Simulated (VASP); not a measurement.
# LiPt12 in VASP: notebook, part 2 of 2

VASP 6.6.1. The steps go on from the part before.

### Step 3. Single point, PBE

Input file INCAR:

```
ALGO = Normal
EDIFF = 1E-6
ENCUT = 520
GGA = PE
ISIF = 2
ISMEAR = 0
LASPH = T
LCHARG = F
LREAL = F
LWAVE = F
NBANDS = 74
NELM = 60
PREC = Accurate
SIGMA = 0.15
```

Input file KPOINTS:

```
k-points
0
Gamma
  4 4 1
```

Input file POSCAR:

```
LiPt12
1.0
    5.5437170000      0.0000000000      0.0000000000
    2.7718590000      4.8010000000      0.0000000000
    0.0000000000      0.0000000000     15.5264260000
Pt Li
12 1
Direct
    0.1666667522      0.1666667361      0.0644063225
    0.6666666620      0.1666667361      0.0644063225
    0.1666666620      0.6666667361      0.0644063225
    0.6666667522      0.6666667361      0.0644063225
   -0.1633095815      0.3298212872      0.2149071525
    0.3350650856      0.3274405332      0.2170864692
   -0.1658014232      0.8282030827      0.2170834421
    0.3360217383      0.8289460529      0.2165147343
   -0.0015724740     -0.0035602999      0.3660314357
    0.5019918087     -0.0094801083      0.3735387011
    0.0040272316      0.4925817538      0.3712208463
    0.5077850148      0.4869333472      0.3661301062
    0.2502536863      0.7396034160      0.4983094628
```

Potentials or basis: VASP PAW PBE potentials, release 64 (Pt, Li_sv).

On the command line:

```sh
$ cat potpaw_PBE.64/Pt/POTCAR potpaw_PBE.64/Li_sv/POTCAR > POTCAR
$ mpirun -np 1 vasp_std > vasp.out
```

OUTCAR:

```text
EDIFF = 1E-6
   ENCUT = 520
   GGA = PE
   ISIF = 2
   ISMEAR = 0
   LASPH = T
   LREAL = F
   NELM = 60
   PREC = Accurate

 ion  position               nearest neighbor table
   1  0.167  0.167  0.064-   2 2.77   3 2.77   4 2.77   4 2.77   3 2.77   2 2.77   5 2.82   6 2.85
                             8 2.86
   2  0.667  0.167  0.064-   1 2.77   4 2.77   3 2.77   3 2.77   4 2.77   1 2.77   5 2.83   6 2.86
                             7 2.87
   3  0.167  0.667  0.064-   4 2.77   1 2.77   2 2.77   2 2.77   1 2.77   4 2.77   8 2.85   7 2.86
                             6 2.88
   4  0.667  0.667  0.064-   3 2.77   2 2.77   1 2.77   1 2.77   2 2.77   3 2.77   5 2.84   8 2.85
                             7 2.85
   5  0.837  0.330  0.215-   7 2.76   6 2.76   8 2.77   8 2.77   6 2.79   7 2.79   1 2.82  12 2.83
                             2 2.83   9 2.84   4 2.84  11 2.90
   6  0.335  0.327  0.217-   5 2.76   8 2.76   7 2.77   7 2.78   8 2.78   5 2.79  12 2.81   1 2.85
                             2 2.86  11 2.87   3 2.88  10 2.92
   7  0.834  0.828  0.217-   5 2.76   8 2.76   6 2.77   6 2.78   8 2.78   5 2.79   9 2.81   4 2.85
                             3 2.86   2 2.87  11 2.89  10 2.91
   8  0.336  0.829  0.217-   7 2.76   6 2.76   5 2.77   5 2.77   6 2.78   7 2.78   9 2.83  12 2.84
                             4 2.85   3 2.85   1 2.86  10 2.90
   9  0.998  0.996  0.366-  13 2.49  12 2.72  11 2.77  10 2.77  10 2.78  11 2.78   7 2.81  12 2.82
                             8 2.83   5 2.84
  10  0.502  0.991  0.374-  12 2.77   9 2.77  11 2.77  11 2.77   9 2.78  12 2.78   8 2.90   7 2.91
                             6 2.92
  11  0.004  0.493  0.371-   9 2.77  12 2.77  10 2.77  10 2.77  12 2.78   9 2.78   6 2.87   7 2.89
                             5 2.90
  12  0.508  0.487  0.366-  13 2.49   9 2.72  11 2.77  10 2.77  10 2.78  11 2.78   6 2.81   9 2.82
                             5 2.83   8 2.84
  13  0.250  0.740  0.498-   9 2.49  12 2.49

  LATTYP: Found a hexagonal cell.
 ALAT       =     5.5437174636
 C/A-ratio  =     2.8007246224

  Lattice vectors:

 A1 = (  -2.7718590000,  -4.8010000000,   0.0000000000)
 A2 = (   5.5437170000,   0.0000000000,   0.0000000000)
 A3 = (   0.0000000000,   0.0000000000,  15.5264260000)

Analysis of symmetry for initial positions (statically):
=====================================================================
 Subroutine PRICEL returns:
 Original cell was already a primitive cell.

 Routine SETGRP: Setting up the symmetry group for a
 hexagonal supercell.

 Subroutine GETGRP returns: Found  1 space group operations
 (whereof  1 operations were pure point group operations)
 out of a pool of 24 trial point group operations.

The static configuration has the point symmetry C_1 .

Analysis of symmetry for dynamics (positions and initial velocities):
=====================================================================
 Subroutine PRICEL returns:
 Original cell was already a primitive cell.

 Routine SETGRP: Setting up the symmetry group for a
 hexagonal supercell.

 Subroutine GETGRP returns: Found  1 space group operations
 (whereof  1 operations were pure point group operations)
 out of a pool of 24 trial point group operations.

The dynamic configuration has the point symmetry C_1 .

[... 91 lines left out ...]
   dimension x,y,z NGXF=    84 NGYF=   84 NGZF=  240
   ions per type =              12   1
   NGX,Y,Z   is equivalent  to a cutoff of  12.60, 12.60, 12.85 a.u.
   NGXF,Y,Z  is equivalent  to a cutoff of  25.19, 25.19, 25.70 a.u.
 SYSTEM =  unknown system
   PREC   = accura    normal or accurate (medium, high low for compatibility)
   ISTART =      0    job   : 0-new  1-cont  2-samecut
   ICHARG =      2    charge: 1-file 2-atom 10-const
   ISPIN  =      1    spin polarized calculation?
   LNONCOLLINEAR =      F non collinear calculations
   LSORBIT =      F    spin-orbit coupling
   LASPH  =      T    aspherical Exc in radial PAW
   ENCUT  =  520.0 eV  38.22 Ry    6.18 a.u.  10.31 10.31 28.87*2*pi/ulx,y,z
   NELM   =     60;   NELMIN=  2; NELMDL= -5     # of ELM steps
   EDIFF  = 0.1E-05   stopping-criterion for ELM
   LREAL  =      F    real-space projection
   EDIFFG = 0.1E-04   stopping-criterion for IOM
   NSW    =      0    number of steps for IOM
   IBRION =     -1    ionic relax: 0-MD 1-quasi-New 2-CG
   NFREE  =      0    steps in history (QN), initial steepest desc. (CG)
   ISIF   =      2    stress and relaxation
   ISYM   =      2    0-nonsym 1-usesym 2-fastsym
   POTIM  = 0.5000    time-step for ionic-motion
   TEBEG  =    0.0;   TEEND  =   0.0 temperature during run
   PSTRESS=    0.0 pullay stress
   NELECT =     123.0000    total number of electrons
   NUPDOWN=      -1.0000    fix difference up-down
   EMIN   =  10.00;   EMAX   =-10.00  energy-range for DOS
   EFERMI =   0.00;   METHOD = LEGACY
   ISMEAR =     0;   SIGMA  =   0.15  broadening in eV -4-tet -1-fermi 0-gaus
   EFERMI_NEDOS =   21; number of points for ismear=-14 and -15
   IALGO  =     38    algorithm
   IMIX   =      4    mixing-type and parameters
     AMIX     =   0.40;   BMIX     =  1.00
     AMIX_MAG =   1.60;   BMIX_MAG =  1.00
  volume/ion in A,a.u.               =      31.79       214.51
  Fermi-wavevector in a.u.,A,eV,Ry     =   1.093054  2.065573 16.255805  1.194768
  Thomas-Fermi vector in A             =   2.229332
   LORBIT       =      0    0 simple, 1 ext, 2 COOP (PROOUT), +10 PAW based schemes
   GGA     = PE    functional components
   LHFCALC =     F    Hartree Fock is set to
   AEXX    =    0.0000 exact exchange contribution
   IVDW    =     0    specifies the selected vdW correction
   LEPSILON=     F    determine dielectric tensor
   LRPA    =     F    only Hartree local field effects (RPA)
 non-spin polarized calculation
 Gauss-broadening in eV      SIGMA  =   0.15
  energy-cutoff  :      520.00
  volume of cell :      413.24
 maximum number of plane-waves:     11163
 NGX is ok and might be reduce to    42
   NGX = 21   NGY = 21   NGZ = 57

 number of electron     123.0000008 magnetization

 Free energy of the ion-electron system (eV)
  ---------------------------------------------------
  ext. energy  EPLUGINS =         0.00000000
  ---------------------------------------------------
  free energy    TOTEN  =       -71.71694632 eV

  energy without entropy =      -71.45811801  energy(sigma->0) =      -71.58753216

 E-fermi :   2.5755     XC(G=0):  -7.3712

 val. band max:        2.5629011827   @ k =   0.0000   0.2500   0.0000
 cond. band min:       2.6550666933   @ k =   0.0000   0.2500   0.0000
 fundamental gap:      0.0921655106
 Fermi energy:         2.5754993881

 k-point     1 :       0.0000    0.0000    0.0000
  band No.  band energies     occupation
      1     -44.2314      2.00000
      2      -6.3226      2.00000
      3      -4.8293      2.00000
      4      -4.2305      2.00000
      5      -3.6782      2.00000
      6      -3.6638      2.00000
[... 749 lines left out ...]
     72       6.6104      0.00000
     73       7.0858      0.00000
 [bands above 73 left out]

------------------------ aborting loop because EDIFF is reached ----------------------------------------

  FORCE on cell =-STRESS in cart. coord.  units (eV):
  Direction    XX          YY          ZZ          XY          YZ          ZX
  --------------------------------------------------------------------------------------
  -------------------------------------------------------------------------------------
  Total      -13.7005422    -13.1426570     -0.9011334     -0.4990533      0.0521014     -0.0259600
  in kB      -53.1182896    -50.9553162     -3.4937791     -1.9348767      0.2020022     -0.1006494
  external PRESSURE =     -35.8557950 kB  Pullay stress =       0.0000000 kB

 VOLUME and BASIS-vectors are now :
 -----------------------------------------------------------------------------
  energy-cutoff  :      520.00
  volume of cell :      413.24
      direct lattice vectors                 reciprocal lattice vectors
     5.543717000  0.000000000  0.000000000     0.180384388 -0.104144989  0.000000000
     2.771859000  4.801000000  0.000000000     0.000000000  0.208289940  0.000000000
     0.000000000  0.000000000 15.526426000     0.000000000  0.000000000  0.064406322

 POSITION                                       TOTAL-FORCE (eV/Angst)
 -----------------------------------------------------------------------------------
      1.38593      0.80017      1.00000         0.056144     -0.039311     -0.010114
      4.15779      0.80017      1.00000        -0.049041     -0.031644      0.046843
      2.77186      3.20067      1.00000         0.004757     -0.002203      0.077008
      5.54372      3.20067      1.00000        -0.004833      0.059320     -0.006539
      5.55259      1.58347      3.33674         0.002901      0.000746     -0.006008
      2.76513      1.57204      3.37058        -0.003091     -0.000218     -0.001713
      6.92022      3.97620      3.37053         0.000103      0.002014     -0.002182
      4.16053      3.97977      3.36170        -0.001189      0.003638     -0.002731
      8.29699      4.78391      5.68316        -0.003712      0.002534     -0.021455
      5.52848      4.75549      5.79972        -0.002410      0.001381     -0.023479
      1.38769      2.36488      5.76373         0.001964      0.003337     -0.022646
      4.16473      2.33777      5.68469        -0.003587     -0.000002     -0.025688
      3.43741      3.55084      7.73696         0.001994      0.000408     -0.001296
 -----------------------------------------------------------------------------------
    total drift:                               -0.000247     -0.000119     -0.000539

  FREE ENERGIE OF THE ION-ELECTRON SYSTEM (eV)
  ---------------------------------------------------
  free  energy   TOTEN  =       -71.7169463173 eV

  energy  without entropy=      -71.4581180120  energy(sigma->0) =      -71.58753216
```

Run time: 19 min. Hardware: 1 thread of Intel Xeon Platinum 8259CL at 2.50GHz (Skylake/Cascade Lake), shared host; peak memory 0.6 GiB.

Results:

| Property | Result |
| --- | --- |
| Free energy | -71.7169 eV |
| Largest force | 0.077 eV/Å |
| Band gap on the k mesh | zero (an odd number of electrons rules out a gap without spin polarisation) |

Forces on the atoms (eV/Å):
```
Pt   0.056 -0.039 -0.010
Pt  -0.049 -0.032  0.047
Pt   0.005 -0.002  0.077
Pt  -0.005  0.059 -0.007
Pt   0.003  0.001 -0.006
Pt  -0.003  0.000 -0.002
Pt   0.000  0.002 -0.002
Pt  -0.001  0.004 -0.003
Pt  -0.004  0.003 -0.021
Pt  -0.002  0.001 -0.023
Pt   0.002  0.003 -0.023
Pt  -0.004  0.000 -0.026
Li   0.002  0.000 -0.001
```

Caveat: the cutoff is under 1.25 times the usual one of these potentials, so pressure, stress and relaxed cells hold a basis-set (Pulay) error; there is no dipole correction, which matters where the two faces differ; spin-orbit coupling is left out, which moves the levels of the heavy elements.

### Step 4. Single point, PBE

Input file INCAR:

```
PREC = Accurate ; ENCUT = 520
EDIFF = 1E-6 ; ISMEAR = 0
SIGMA = 0.15 ; LREAL = F
LASPH = T ; NELM = 80
ALGO = Normal ; ISIF = 2
LWAVE = F ; LCHARG = F
GGA = PE ; NBANDS = 74
```

Input file KPOINTS:

```
Automatic mesh
0
Gamma
  4 4 1
```

Input file POSCAR:

```
LiPt12
1.0
    5.5437170000      0.0000000000      0.0000000000
    2.7718590000      4.8010000000      0.0000000000
    0.0000000000      0.0000000000     15.5264260000
Pt Li
12 1
Direct
    0.1666667522      0.1666667361      0.0644063225
    0.6666666620      0.1666667361      0.0644063225
    0.1666666620      0.6666667361      0.0644063225
    0.6666667522      0.6666667361      0.0644063225
   -0.1684979820      0.3267017288      0.2158169562
    0.3303256468      0.3256554884      0.2165441036
   -0.1693926346      0.8251310144      0.2163869522
    0.3311576584      0.8258737763      0.2168142881
   -0.0095940608     -0.0097365132      0.3675454995
    0.4955623242     -0.0120995626      0.3709229671
   -0.0047943757      0.4875542595      0.3694833570
    0.4977892900      0.4829250156      0.3682032813
    0.3073670540      0.8071395543      0.4973986286
```

On the command line:

```sh
$ cat potpaw_PBE.64/Pt/POTCAR potpaw_PBE.64/Li_sv/POTCAR > POTCAR
$ mpirun -np 1 vasp_std > vasp.out
```

Run time: 29 min. Hardware: 1 thread of Intel Xeon 8259CL, shared host; peak memory 0.61 GiB.

Results (log left out):

```yaml
Free_energy: -71.7564 eV
Largest_force: 0.068 eV/Å
Band_gap_on_the_k_mesh: zero (an odd number of electrons rules out a gap without spin polarisation)
```

Forces in eV/Å, atoms in the order of the input:
```
Pt   0.007 -0.049  0.011
Pt  -0.021 -0.012  0.064
Pt   0.029  0.009  0.025
Pt  -0.042  0.024  0.007
Pt  -0.001  0.000 -0.004
Pt  -0.003  0.000 -0.005
Pt  -0.001  0.002 -0.004
Pt  -0.002  0.003 -0.002
Pt  -0.006 -0.001 -0.016
Pt  -0.004  0.001 -0.027
Pt   0.001  0.002 -0.024
Pt  -0.007  0.005 -0.023
Li   0.052  0.018 -0.001
```

Levels at points of the mesh, in eV from the Fermi level:
```tsv
k point	band 59	band 60	band 61	band 62	band 63	band 64	band 65	band 66	band 67	band 68
(0.00, 0.00, 0.00)	0.41	0.56	0.56	0.57	0.62	0.62	0.63	1.02	1.15	1.18
(0.50, 0.00, 0.00)	-0.75	-0.27	-0.26	-0.05	-0.03	0.24	0.26	1.18	1.30	2.31
(0.50, 0.50, 0.00)	-0.72	-0.30	-0.29	-0.06	-0.06	0.28	0.29	1.22	1.33	2.30
(0.00, 0.50, 0.00)	-0.76	-0.27	-0.25	-0.04	-0.02	0.23	0.25	1.17	1.29	2.30
```

Caveat: the cutoff is under 1.25 times the usual one of these potentials, so pressure, stress and relaxed cells hold a basis-set (Pulay) error; there is no dipole correction, which matters where the two faces differ; spin-orbit coupling is left out, which moves the levels of the heavy elements.

### Step 5. Single point, PBE

Input file INCAR:

```
SYSTEM = LiPt12
ALGO = Normal
EDIFF = 1E-6
ENCUT = 520
GGA = PE
ISIF = 2
ISMEAR = 0
LASPH = .TRUE.
LCHARG = .FALSE.
LREAL = .FALSE.
LWAVE = .FALSE.
NBANDS = 74
NELM = 80
PREC = Accurate
SIGMA = 0.15
```

Input file KPOINTS:

```
k-points
0
G
  4 4 1
  0 0 0
```

Input file POSCAR:

```
LiPt12
1.0
    5.5437170000      0.0000000000      0.0000000000
    2.7718590000      4.8010000000      0.0000000000
    0.0000000000      0.0000000000     15.5264260000
Pt Li
12 1
Direct
    0.1666667522      0.1666667361      0.0644063225
    0.6666666620      0.1666667361      0.0644063225
    0.1666666620      0.6666667361      0.0644063225
    0.6666667522      0.6666667361      0.0644063225
   -0.1603354866      0.3273451364      0.2166923025
    0.3365012168      0.3289754218      0.2154595011
   -0.1604519539      0.8277427619      0.2167131058
    0.3377928255      0.8284292856      0.2167574817
    0.0114051484     -0.0101772547      0.3726159517
    0.5120279727     -0.0062922308      0.3671416719
    0.0095882159      0.4907142262      0.3697963717
    0.5122570051      0.4850835243      0.3669487105
    0.4191400226      0.7852518225      0.4977290331
```

Potentials or basis: VASP PAW PBE potentials, release 64 (Pt, Li_sv).

On the command line:

```sh
$ cat potpaw_PBE.64/Pt/POTCAR potpaw_PBE.64/Li_sv/POTCAR > POTCAR
$ mpirun -np 1 vasp_std > vasp.out
```

OUTCAR:

```text
SYSTEM = LiPt12
   EDIFF = 1E-6
   ENCUT = 520
   GGA = PE
   ISIF = 2
   ISMEAR = 0
   LASPH = .TRUE.
   LREAL = .FALSE.
   NELM = 80
   PREC = Accurate

 ion  position               nearest neighbor table
   1  0.167  0.167  0.064-   2 2.77   3 2.77   4 2.77   4 2.77   3 2.77   2 2.77   6 2.84   5 2.84
                             8 2.87
   2  0.667  0.167  0.064-   1 2.77   4 2.77   3 2.77   3 2.77   4 2.77   1 2.77   6 2.83   5 2.86
                             7 2.87
[... 994 lines left out ...]
  energy-cutoff  :      520.00
  volume of cell :      413.24
      direct lattice vectors                 reciprocal lattice vectors
     5.543717000  0.000000000  0.000000000     0.180384388 -0.104144989  0.000000000
     2.771859000  4.801000000  0.000000000     0.000000000  0.208289940  0.000000000
     0.000000000  0.000000000 15.526426000     0.000000000  0.000000000  0.064406322

 POSITION                                       TOTAL-FORCE (eV/Angst)
 -----------------------------------------------------------------------------------
      1.38593      0.80017      1.00000        -0.027881     -0.045854      0.003978
      4.15779      0.80017      1.00000         0.025934     -0.017266      0.063650
      2.77186      3.20067      1.00000         0.025520      0.041216      0.007456
      5.54372      3.20067      1.00000        -0.024102      0.009566      0.042682
      5.56222      1.57158      3.36446         0.007001     -0.004424     -0.005836
      2.77734      1.57941      3.34532         0.004090      0.003613     -0.011458
      6.94860      3.97399      3.36478         0.012727     -0.005034     -0.002477
      4.16892      3.97729      3.36547         0.000729     -0.003579     -0.001185
      2.80688      4.75214      5.78539         0.010234     -0.005379     -0.026166
      5.59296      4.77079      5.70040         0.016560     -0.003064     -0.025221
      1.41334      2.35592      5.74162         0.012545     -0.003928     -0.026431
      4.18439      2.32889      5.69740         0.009411     -0.008785     -0.021406
      4.50020      3.76999      7.72795        -0.072768      0.042919      0.002414
 -----------------------------------------------------------------------------------
    total drift:                               -0.000218      0.000081      0.000671

  FREE ENERGIE OF THE ION-ELECTRON SYSTEM (eV)
  ---------------------------------------------------
  free  energy   TOTEN  =       -71.7430607322 eV

  energy  without entropy=      -71.4857533484  energy(sigma->0) =      -71.61440704
```

OSZICAR:

```text
N       E                     dE             d eps       ncg     rms          rms(c)
DAV:   1     0.812491961296E+03    0.81249E+03   -0.55923E+04  1480   0.148E+03
DAV:   2    -0.165506126404E+02   -0.82904E+03   -0.77856E+03  1676   0.306E+02
DAV:   3    -0.729748458951E+02   -0.56424E+02   -0.51425E+02  2060   0.679E+01
[... 21 lines left out ...]
DAV:  25    -0.717430018762E+02   -0.26010E-04   -0.11153E-05  1434   0.134E-02    0.918E-03
DAV:  26    -0.717430285026E+02   -0.26626E-04   -0.57232E-06  1270   0.113E-02    0.745E-03
DAV:  27    -0.717430513180E+02   -0.22815E-04   -0.46894E-06  1334   0.830E-03    0.474E-03
DAV:  28    -0.717430579581E+02   -0.66401E-05   -0.16139E-06  1224   0.405E-03    0.208E-03
DAV:  29    -0.717430599801E+02   -0.20221E-05   -0.40195E-07  1028   0.216E-03    0.160E-03
DAV:  30    -0.717430607322E+02   -0.75209E-06   -0.20319E-07   976   0.171E-03
   1 F= -.71743061E+02 E0= -.71614407E+02  d E =-.257307E+00
```

Wall time 30 min (1 thread of Intel Xeon 8259CL, shared host); peak memory 0.61 GiB.

Results:

```
Free energy            : -71.7431 eV
Largest force          : 0.085 eV/Å
Band gap on the k mesh : zero (an odd number of electrons rules out a gap without spin polarisation)
```

Forces on the atoms (eV/Å):
```
Pt  -0.028 -0.046  0.004
Pt   0.026 -0.017  0.064
Pt   0.026  0.041  0.007
Pt  -0.024  0.010  0.043
Pt   0.007 -0.004 -0.006
Pt   0.004  0.004 -0.011
Pt   0.013 -0.005 -0.002
Pt   0.001 -0.004 -0.001
Pt   0.010 -0.005 -0.026
Pt   0.017 -0.003 -0.025
Pt   0.013 -0.004 -0.026
Pt   0.009 -0.009 -0.021
Li  -0.073  0.043  0.002
```

Levels at points of the mesh, in eV from the Fermi level:
```
           k point  band 61  band 62  band 63  band 64  band 65  band 66
(0.00, 0.00, 0.00)     0.56     0.57     0.62     0.63     0.63     1.03
(0.50, 0.00, 0.00)    -0.28    -0.06    -0.05     0.27     0.27     1.23
(0.50, 0.50, 0.00)    -0.26    -0.06    -0.03     0.24     0.27     1.18
(0.00, 0.50, 0.00)    -0.25    -0.05    -0.02     0.23     0.25     1.17
```

Caveat: the cutoff is under 1.25 times the usual one of these potentials, so pressure, stress and relaxed cells hold a basis-set (Pulay) error; there is no dipole correction, which matters where the two faces differ; spin-orbit coupling is left out, which moves the levels of the heavy elements.

### Step 6. Overview

```tsv
cell	gap on the mesh (eV)	largest force (eV/Å)
as given, atomic positions A	none	0.10
as given, atomic positions B	none	0.08
as given, atomic positions C	none	0.07
as given, atomic positions D	none	0.08
```

Alike in all rows: task single point; level PBE; potentials or basis VASP PAW PBE potentials, release 64 (Pt, Li_sv); no spin polarisation; k mesh 4 × 4 × 1; cutoff (eV) 520; smearing gaussian 0.15 eV.

Caveats: the cutoff is under 1.25 times the usual one of these potentials, so pressure, stress and relaxed cells hold a basis-set (Pulay) error; there is no dipole correction, which matters where the two faces differ; spin-orbit coupling is left out, which moves the levels of the heavy elements.

Absolute energies hang on the potentials; compare differences alone.

The gap in the log of VASP goes by the Fermi energy; the results here count the filled bands.